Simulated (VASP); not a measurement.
These are SCAN meta-GGA, VASP's PBE PAW potentials (set 64) (plane waves; VASP) values and carry that method's errors.

The input files of a VASP run:

INCAR:
```
SYSTEM=MgF2
PREC=Accurate; ENCUT=520; LREAL=F
LASPH=T
EDIFF=1E-6; NELM=100; ALGO=Normal
LMIXTAU=T
ISMEAR=0; SIGMA=0.05
METAGGA=SCAN
IBRION=2; NSW=60; ISIF=3
EDIFFG=-0.02
LWAVE=F; LCHARG=F
```

KPOINTS:
```
Automatic mesh
0
Gamma
5 5 7
0 0 0
```

### POSCAR
```
MgF2
1
    4.6200000000     0.0000000000     0.0000000000
    0.0000000000     4.6200000000     0.0000000000
    0.0000000000     0.0000000000     3.0500000000
Mg F
2 4
Direct
  0.0000000000   0.0000000000   0.0000000000
  0.5000000000   0.5000000000   0.5000000000
  0.3030000000   0.3030000000   0.0000000000
  0.8030000000   0.1970000000   0.5000000000
  0.1970000000   0.8030000000   0.5000000000
  0.6970000000   0.6970000000   0.0000000000
```

POTCAR, in this order: Mg F (PBE.64 set). Program: vasp_std.

Energy and stress use the plane-wave basis of the starting cell.

Task: Estimate the energy per atom (σ→0), volume per atom, band gap (on the k-mesh).

Result: 
```json
{
  "energy per atom (σ→0)": "-7846 meV/atom",
  "band gap (on the k-mesh)": "8.09 eV",
  "volume_per_atom": "10.63 Å³/atom"
}
```

OSZICAR:
```
...
DAV:   1    -0.470733080500E+02   -0.75083E-04   -0.54759E-02   960   0.221E+00    0.549E-02
DAV:   2    -0.470732812240E+02    0.26826E-04   -0.15361E-03   968   0.357E-01    0.227E-02
DAV:   3    -0.470733258571E+02   -0.44633E-04   -0.93327E-05   976   0.132E-01    0.107E-02
DAV:   4    -0.470733166432E+02    0.92139E-05   -0.54813E-05   960   0.105E-01    0.279E-03
DAV:   5    -0.470733254609E+02   -0.88177E-05   -0.64911E-05   960   0.115E-01    0.142E-03
DAV:   6    -0.470733309803E+02   -0.55194E-05   -0.14117E-05   968   0.543E-02    0.153E-03
DAV:   7    -0.470733310243E+02   -0.44064E-07   -0.15258E-07   688   0.424E-03
   5 F= -.47073331E+02 E0= -.47073331E+02  d E =-.980763E-04
```

The compound is MgF2 in the rutile structure. This run relaxes it. Symmetry was kept, so distortions that lower it aren't found.
